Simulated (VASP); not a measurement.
# EuBr3 (Fm-3m) in VASP: single point with PBEsol

Aim: the single point of EuBr3 with PBEsol.

All numbers are computed with VASP 6.6.1; they aren't measurements. Logs are shortened: lines on timing, memory, paths and dates and some standing lists are left out, and cuts for length are marked.

## 1. The cell of the first run

Symmetry: Fm-3m, No. 225, cubic system. The conventional cell has a = 7.534 Å, b = 7.534 Å, c = 7.534 Å, α = 90.00°, β = 90.00°, γ = 90.00°. Within 4.3 Å of Eu (site symmetry m-3m) lie 14 Br at 3.26 to 3.77 Å. Br (site symmetry m-3m) has 8 Br at 3.26 Å and 6 Eu at 3.77 Å within 4.3 Å. Within 4.3 Å of Br (site symmetry -43m) lie 4 Eu at 3.26 Å and 10 Br at 3.26 to 3.77 Å.

## 2. Single point, PBEsol, collinear spin, ferromagnetic start (26.73 Å³/atom)

The input, INCAR:

```
PREC = Accurate ; ENCUT = 600
EDIFF = 1E-6 ; ISMEAR = 0
SIGMA = 0.05 ; LREAL = F
LASPH = T ; NELM = 200
ALGO = Normal ; ISIF = 2
LWAVE = F ; LCHARG = F
ISPIN = 2 ; MAGMOM = 7.27 0 0 0
LORBIT = 11 ; LMAXMIX = 6
GGA = PS ; NBANDS = 31
GGA_COMPAT = F
```

The input, KPOINTS:

```
Automatic mesh
0
Gamma
  8 8 8
```

The input, POSCAR:

```
EuBr3
1.0
    0.0000000000      3.7670736186      3.7670736186
    3.7670736186      0.0000000000      3.7670736186
    3.7670736186      3.7670736186      0.0000000000
Eu Br
1 3
Direct
    0.0000000000      0.0000000000      0.0000000000
    0.5000000000      0.5000000000      0.5000000000
    0.2500000000      0.2500000000      0.2500000000
    0.7500000000      0.7500000000      0.7500000000
```

Potentials or basis: VASP PAW PBE potentials, release 64 (Eu, Br).

On the command line:

```
> cat potpaw_PBE.64/Eu/POTCAR potpaw_PBE.64/Br/POTCAR > POTCAR
> mpirun -np 1 vasp_std > vasp.out
```

OUTCAR:

```text
PREC = Accurate
   ENCUT = 600
   EDIFF = 1E-6
   ISMEAR = 0
   LREAL = F
   LASPH = T
   NELM = 200
   ISIF = 2
   ISPIN = 2
   LORBIT = 11
   GGA = PS

 ion  position               nearest neighbor table
   1  0.000  0.000  0.000-
   2  0.500  0.500  0.500-
   3  0.250  0.250  0.250-
   4  0.750  0.750  0.750-

  LATTYP: Found a face centered cubic cell.
 ALAT       =     7.5341472372

  Lattice vectors:

 A1 = (   0.0000000000,   3.7670736186,   3.7670736186)
 A2 = (   3.7670736186,   0.0000000000,   3.7670736186)
 A3 = (   3.7670736186,   3.7670736186,   0.0000000000)

Analysis of symmetry for initial positions (statically):
=====================================================================
 Subroutine PRICEL returns:
 Original cell was already a primitive cell.

 Routine SETGRP: Setting up the symmetry group for a
 face centered cubic supercell.

 Subroutine GETGRP returns: Found 48 space group operations
 (whereof 48 operations were pure point group operations)
 out of a pool of 48 trial point group operations.

The static configuration has the point symmetry O_h .

Analysis of symmetry for dynamics (positions and initial velocities):
=====================================================================
 Subroutine PRICEL returns:
 Original cell was already a primitive cell.

 Routine SETGRP: Setting up the symmetry group for a
 face centered cubic supercell.

 Subroutine GETGRP returns: Found 48 space group operations
 (whereof 48 operations were pure point group operations)
 out of a pool of 48 trial point group operations.

The dynamic configuration has the point symmetry O_h .

Analysis of structural, dynamic, and magnetic symmetry:
=====================================================================
 Subroutine PRICEL returns:
 Original cell was already a primitive cell.

 Routine SETGRP: Setting up the symmetry group for a
 face centered cubic supercell.

 Subroutine GETGRP returns: Found 48 space group operations
 (whereof 48 operations were pure point group operations)
 out of a pool of 48 trial point group operations.

The overall configuration has the point symmetry O_h .

 Subroutine INISYM returns: Found 48 space group operations
 (whereof 48 operations are pure point group operations),
 and found     1 'primitive' translations

----------------------------------------------------------------------------------------

                                     Primitive cell

  volume of cell :     106.9159

  direct lattice vectors                    reciprocal lattice vectors
     0.000000000  3.767073619  3.767073619    -0.132729023  0.132729023  0.132729023
     3.767073619  0.000000000  3.767073619     0.132729023 -0.132729023  0.132729023
     3.767073619  3.767073619  0.000000000     0.132729023  0.132729023 -0.132729023

  length of vectors
     5.327446602  5.327446602  5.327446602     0.229893411  0.229893411  0.229893411

  position of ions in fractional coordinates (direct lattice)
     0.000000000  0.000000000  0.000000000
     0.500000000  0.500000000  0.500000000
     0.250000000  0.250000000  0.250000000
     0.750000000  0.750000000  0.750000000

  ion indices of the primitive-cell ions
   primitive index   ion index
                 1           1
                 2           2
                 3           3
                 4           4

----------------------------------------------------------------------------------------

 KPOINTS: Automatic mesh

Automatic generation of k-mesh.
 Grid dimensions read from file:
 generate k-points for:    8    8    8

 Generating k-lattice:

  Cartesian coordinates                     Fractional coordinates (reciprocal lattice)
    -0.016591128  0.016591128  0.016591128     0.125000000  0.000000000  0.000000000
     0.016591128 -0.016591128  0.016591128     0.000000000  0.125000000  0.000000000
     0.016591128  0.016591128 -0.016591128     0.000000000  0.000000000  0.125000000

  Length of vectors
     0.028736676  0.028736676  0.028736676

  Shift w.r.t. Gamma in fractional coordinates (k-lattice)
     0.000000000  0.000000000  0.000000000

 Subroutine IBZKPT returns following result:
 ===========================================

 Found     29 irreducible k-points:

 Following reciprocal coordinates:
            Coordinates               Weight
  0.000000  0.000000  0.000000      1.000000
  0.125000  0.000000  0.000000      8.000000
  0.250000  0.000000  0.000000      8.000000
  0.375000  0.000000  0.000000      8.000000
  0.500000  0.000000  0.000000      4.000000
  0.125000  0.125000  0.000000      6.000000
[... 16 lines left out ...]
  0.500000  0.250000  0.125000     48.000000
 -0.375000  0.250000  0.125000     24.000000
 [... further k-points ...]
   k-points           NKPTS =     29   k-points in BZ     NKDIM =     29   number of bands    NBANDS=     31
   number of dos      NEDOS =    301   number of ions     NIONS =      4
   total plane-waves  NPLWV = 110592
   dimension x,y,z NGX =    48 NGY =   48 NGZ =   48
   dimension x,y,z NGXF=    96 NGYF=   96 NGZF=   96
   ions per type =               1   3
   NGX,Y,Z   is equivalent  to a cutoff of  14.98, 14.98, 14.98 a.u.
   NGXF,Y,Z  is equivalent  to a cutoff of  29.96, 29.96, 29.96 a.u.
 SYSTEM =  unknown system
   PREC   = accura    normal or accurate (medium, high low for compatibility)
   ISTART =      0    job   : 0-new  1-cont  2-samecut
   ICHARG =      2    charge: 1-file 2-atom 10-const
   ISPIN  =      2    spin polarized calculation?
   LNONCOLLINEAR =      F non collinear calculations
   LSORBIT =      F    spin-orbit coupling
   LASPH  =      T    aspherical Exc in radial PAW
   ENCUT  =  600.0 eV  44.10 Ry    6.64 a.u.  10.64 10.64 10.64*2*pi/ulx,y,z
   NELM   =    200;   NELMIN=  2; NELMDL= -5     # of ELM steps
   EDIFF  = 0.1E-05   stopping-criterion for ELM
   LREAL  =      F    real-space projection
   EDIFFG = 0.1E-04   stopping-criterion for IOM
   NSW    =      0    number of steps for IOM
   IBRION =     -1    ionic relax: 0-MD 1-quasi-New 2-CG
   NFREE  =      0    steps in history (QN), initial steepest desc. (CG)
   ISIF   =      2    stress and relaxation
   ISYM   =      2    0-nonsym 1-usesym 2-fastsym
   POTIM  = 0.5000    time-step for ionic-motion
   TEBEG  =    0.0;   TEEND  =   0.0 temperature during run
   PSTRESS=    0.0 pullay stress
   NELECT =      38.0000    total number of electrons
   NUPDOWN=      -1.0000    fix difference up-down
   EMIN   =  10.00;   EMAX   =-10.00  energy-range for DOS
   EFERMI =   0.00;   METHOD = LEGACY
   ISMEAR =     0;   SIGMA  =   0.05  broadening in eV -4-tet -1-fermi 0-gaus
   EFERMI_NEDOS =   21; number of points for ismear=-14 and -15
   IALGO  =     38    algorithm
   IMIX   =      4    mixing-type and parameters
     AMIX     =   0.40;   BMIX     =  1.00
     AMIX_MAG =   1.60;   BMIX_MAG =  1.00
  volume/ion in A,a.u.               =      26.73       180.38
  Fermi-wavevector in a.u.,A,eV,Ry     =   1.159637  2.191395 18.296531  1.344757
  Thomas-Fermi vector in A             =   2.296227
   LORBIT       =     11    0 simple, 1 ext, 2 COOP (PROOUT), +10 PAW based schemes
   GGA     = PS    functional components
   LHFCALC =     F    Hartree Fock is set to
   AEXX    =    0.0000 exact exchange contribution
   IVDW    =     0    specifies the selected vdW correction
   LEPSILON=     F    determine dielectric tensor
   LRPA    =     F    only Hartree local field effects (RPA)
 spin polarized calculation
 Gauss-broadening in eV      SIGMA  =   0.05
  energy-cutoff  :      600.00
  volume of cell :      106.92
 maximum number of plane-waves:      3593
 NGX is ok and might be reduce to    48
   NGX = 21   NGY = 21   NGZ = 21

 number of electron      38.0000000 magnetization       6.0002457

 Free energy of the ion-electron system (eV)
  ---------------------------------------------------
  ext. energy  EPLUGINS =         0.00000000
  ---------------------------------------------------
  free energy    TOTEN  =       -22.60401493 eV

  energy without entropy =      -22.59694757  energy(sigma->0) =      -22.60048125

 E-fermi :   2.1808     XC(G=0):  -9.7643

 val. band max:        2.1763333684   @ k =   0.5000   0.5000   0.0000
 cond. band min:       2.1872240024   @ k =  -0.2500   0.1250   0.0000
 fundamental gap:      0.0108906340
 Fermi energy:         2.1807584224

 spin component 1

 k-point     1 :       0.0000    0.0000    0.0000
  band No.  band energies     occupation
      1     -39.0207      1.00000
      2     -17.6170      1.00000
      3     -17.6170      1.00000
      4     -17.6170      1.00000
      5     -12.5925      1.00000
      6     -11.4030      1.00000
[... 23 lines left out ...]
     30      10.8897      0.00000
     31      10.8897      0.00000

 k-point     2 :       0.1250    0.0000    0.0000
  band No.  band energies     occupation
      1     -39.0207      1.00000
      2     -17.6235      1.00000
      3     -17.6175      1.00000
      4     -17.6175      1.00000
      5     -12.5283      1.00000
      6     -11.4320      1.00000
[... 23 lines left out ...]
     30      10.5908      0.00000
     31      10.5993      0.00000

 k-point     3 :       0.2500    0.0000    0.0000
  band No.  band energies     occupation
      1     -39.0205      1.00000
      2     -17.6388      1.00000
      3     -17.6187      1.00000
      4     -17.6187      1.00000
      5     -12.3533      1.00000
      6     -11.5123      1.00000
[... 703 lines left out ...]
     30       9.4998      0.00000
     31      10.7782      0.00000

 k-point    24 :      -0.3750    0.2500    0.1250
  band No.  band energies     occupation
      1     -39.0203      1.00000
      2     -17.6530      1.00000
      3     -17.6323      1.00000
      4     -17.6225      1.00000
      5     -11.8352      1.00000
      6     -11.7524      1.00000
[... 23 lines left out ...]
     30      10.0073      0.00000
     31      10.4276      0.00000

 [... further k-points ...]

 spin component 2

 k-point     1 :       0.0000    0.0000    0.0000
  band No.  band energies     occupation
      1     -36.0293      1.00000
      2     -15.4460      1.00000
      3     -15.4460      1.00000
      4     -15.4460      1.00000
      5     -12.7590      1.00000
      6     -11.5428      1.00000
[... 23 lines left out ...]
     30      11.1538      0.00000
     31      11.1538      0.00000

 k-point     2 :       0.1250    0.0000    0.0000
  band No.  band energies     occupation
      1     -36.0292      1.00000
      2     -15.4620      1.00000
      3     -15.4468      1.00000
      4     -15.4468      1.00000
      5     -12.6858      1.00000
      6     -11.5709      1.00000
[... 23 lines left out ...]
     30      10.8918      0.00000
     31      10.9103      0.00000

 k-point     3 :       0.2500    0.0000    0.0000
  band No.  band energies     occupation
      1     -36.0290      1.00000
      2     -15.4981      1.00000
      3     -15.4487      1.00000
      4     -15.4487      1.00000
      5     -12.4929      1.00000
      6     -11.6466      1.00000
[... 703 lines left out ...]
     30       9.7261      0.00000
     31      11.2058      0.00000

 k-point    24 :      -0.3750    0.2500    0.1250
  band No.  band energies     occupation
      1     -36.0286      1.00000
      2     -15.5271      1.00000
      3     -15.4789      1.00000
      4     -15.4552      1.00000
      5     -11.9561      1.00000
      6     -11.8660      1.00000
[... 23 lines left out ...]
     30      10.2323      0.00000
     31      10.6814      0.00000

 [... further k-points ...]
[... 5 lines left out ...]
  --------------------------------------------------------------------------------------
  -------------------------------------------------------------------------------------
  Total       -1.0660897     -1.0660897     -1.0660897      0.0000000     -0.0000000      0.0000000
  in kB      -15.9757771    -15.9757771    -15.9757771      0.0000000     -0.0000000      0.0000000
  external PRESSURE =     -15.9757771 kB  Pullay stress =       0.0000000 kB

 VOLUME and BASIS-vectors are now :
 -----------------------------------------------------------------------------
  energy-cutoff  :      600.00
  volume of cell :      106.92
      direct lattice vectors                 reciprocal lattice vectors
     0.000000000  3.767073619  3.767073619    -0.132729023  0.132729023  0.132729023
     3.767073619  0.000000000  3.767073619     0.132729023 -0.132729023  0.132729023
     3.767073619  3.767073619  0.000000000     0.132729023  0.132729023 -0.132729023

 POSITION                                       TOTAL-FORCE (eV/Angst)
 -----------------------------------------------------------------------------------
      0.00000      0.00000      0.00000         0.000000     -0.000000      0.000000
      3.76707      3.76707      3.76707         0.000000     -0.000000      0.000000
      1.88354      1.88354      1.88354         0.000000      0.000000     -0.000000
      5.65061      5.65061      5.65061        -0.000000     -0.000000      0.000000
 -----------------------------------------------------------------------------------
    total drift:                               -0.000000     -0.000000     -0.000000

  FREE ENERGIE OF THE ION-ELECTRON SYSTEM (eV)
  ---------------------------------------------------
  free  energy   TOTEN  =       -22.6040149296 eV

  energy  without entropy=      -22.5969475661  energy(sigma->0) =      -22.60048125

 total charge

# of ion       s       p       d       f       tot
--------------------------------------------------
    1        2.014   5.700   0.224   6.536  14.474
    2        1.622   3.159   0.016   0.000   4.797
    3        1.611   3.204   0.018   0.000   4.833
    4        1.611   3.204   0.018   0.000   4.833
--------------------------------------------------
tot          6.859  15.267   0.276   6.536  28.937

 magnetization (x)

# of ion       s       p       d       f       tot
--------------------------------------------------
    1       -0.012  -0.104   0.041   6.501   6.425
    2       -0.008  -0.280  -0.000   0.000  -0.288
    3       -0.004  -0.126   0.000   0.000  -0.129
    4       -0.004  -0.126   0.000   0.000  -0.129
--------------------------------------------------
tot         -0.028  -0.635   0.041   6.501   5.878
```

Run time: 19 min. Hardware: 1 thread of Intel Xeon 8259CL, shared host; peak memory 0.5 GiB.

What came out:

```yaml
Free_energy: -22.6040 eV
Pressure: -1.6 GPa
Band_gap_on_the_k_mesh: zero (filled and empty bands overlap)
Net_moment: 6.00 μB per cell
Site_moments: Eu +6.42; Br -0.29, -0.13 (each value once) μB
Valence_electrons_inside_the_program's_atomic_spheres: Eu 14.47; Br 4.80, 4.83 (each value once)
```

Caveat: the PAW data sets were made with another functional, which shifts forces and pressure a little; spin-orbit coupling is left out, which moves the levels of the heavy elements; semilocal functionals describe open f shells poorly, which spoils levels, moments and volumes. The state reached can hang on the start; a lower one may exist.
